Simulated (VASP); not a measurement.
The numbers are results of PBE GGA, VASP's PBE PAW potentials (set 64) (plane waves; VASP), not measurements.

VASP input:

KPOINTS:
```
Automatic mesh
0
Gamma
7 7 7
0 0 0
```

**POSCAR**
```
HgS
1
    0.0000000000     3.0002722796     3.0002722796
    3.0002722796     0.0000000000     3.0002722796
    3.0002722796     3.0002722796     0.0000000000
Hg S
1 1
Direct
  0.0000000000   0.0000000000   0.0000000000
  0.2500000000   0.2500000000   0.2500000000
```

**INCAR**
```
SYSTEM=HgS
PREC=Accurate; ENCUT=520; LREAL=F
LASPH=T
EDIFF=1E-6; NELM=100; ALGO=Normal
LMAXMIX=6
ISMEAR=0; SIGMA=0.05
GGA=PE
LWAVE=F; LCHARG=T
```

POTCAR, in this order: Hg S (PBE.64 set). Program: vasp_std.

The run wrote:

OUTCAR:
```
 ion  position               nearest neighbor table
   1  0.000  0.000  0.000-   2 2.60   2 2.60   2 2.60   2 2.60
   2  0.250  0.250  0.250-   1 2.60   1 2.60   1 2.60   1 2.60
  LATTYP: Found a face centered cubic cell.
 ALAT       =     6.0005445592
 Subroutine PRICEL returns:
 Original cell was already a primitive cell.
 Subroutine GETGRP returns: Found 24 space group operations
The static configuration has the point symmetry T_d .
The dynamic configuration has the point symmetry T_d .
 Subroutine INISYM returns: Found 24 space group operations
 Subroutine IBZKPT returns following result:
 Found     20 irreducible k-points:

 Following reciprocal coordinates:
            Coordinates               Weight
  0.000000  0.000000  0.000000      1.000000
  0.142857  0.000000  0.000000      8.000000
  0.285714  0.000000  0.000000      8.000000
  0.428571  0.000000  0.000000      8.000000
  0.142857  0.142857  0.000000      6.000000
  0.285714  0.142857  0.000000     24.000000
  0.428571  0.142857  0.000000     24.000000
 -0.428571  0.142857  0.000000     24.000000
 -0.285714  0.142857  0.000000     24.000000
...
```

**OSZICAR**
```
       N       E                     dE             d eps       ncg     rms          rms(c)
DAV:   1     0.112953381896E+03    0.11295E+03   -0.89545E+03   528   0.124E+03
DAV:   2    -0.131193379211E-01   -0.11297E+03   -0.10684E+03   585   0.280E+02
DAV:   3    -0.496366817510E+01   -0.49505E+01   -0.49262E+01   620   0.612E+01
DAV:   4    -0.500285554701E+01   -0.39187E-01   -0.39175E-01   590   0.565E+00
DAV:   5    -0.500346522990E+01   -0.60968E-03   -0.60968E-03   635   0.701E-01    0.925E+00
DAV:   6    -0.456099314373E+01    0.44247E+00   -0.94779E-01   775   0.149E+01    0.717E+00
DAV:   7    -0.455600729859E+01    0.49858E-02   -0.17441E-01   525   0.342E+00    0.345E+00
DAV:   8    -0.455423245847E+01    0.17748E-02   -0.19277E-02   580   0.204E+00    0.276E-01
DAV:   9    -0.455382360310E+01    0.40886E-03   -0.31617E-03   595   0.935E-01    0.911E-02
DAV:  10    -0.455385749038E+01   -0.33887E-04   -0.28565E-04   555   0.209E-01    0.738E-02
DAV:  11    -0.455386172874E+01   -0.42384E-05   -0.21280E-05   605   0.376E-02    0.781E-02
DAV:  12    -0.455386209299E+01   -0.36425E-06   -0.31120E-07   330   0.494E-03
   1 F= -.45538621E+01 E0= -.45537497E+01  d E =-.224874E-03
```

File OUTCAR:
```
------------------------ aborting loop because EDIFF is reached ----------------------------------------
  FORCE on cell =-STRESS in cart. coord.  units (eV):
  Direction    XX          YY          ZZ          XY          YZ          ZX
  --------------------------------------------------------------------------------------
  Total        0.0379898      0.0379898      0.0379898      0.0000000     -0.0000000      0.0000000
  in kB        1.1268481      1.1268481      1.1268481      0.0000000     -0.0000000      0.0000000
  external PRESSURE =       1.1268481 kB  Pullay stress =       0.0000000 kB
  volume of cell :       54.01
      direct lattice vectors                 reciprocal lattice vectors
     0.000000000  3.000272280  3.000272280    -0.166651541  0.166651541  0.166651541
     3.000272280  0.000000000  3.000272280     0.166651541 -0.166651541  0.166651541
     3.000272280  3.000272280  0.000000000     0.166651541  0.166651541 -0.166651541
  FREE ENERGIE OF THE ION-ELECTRON SYSTEM (eV)
  ---------------------------------------------------
  free  energy   TOTEN  =        -4.5538620930 eV

  energy  without entropy=       -4.5536372189  energy(sigma->0) =       -4.55374966
```
(Selected blocks of OUTCAR.)

The compound is HgS in the zinc blende structure, metacinnabar; cinnabar is the stable form. It was relaxed first, which changed the volume by +8 %.
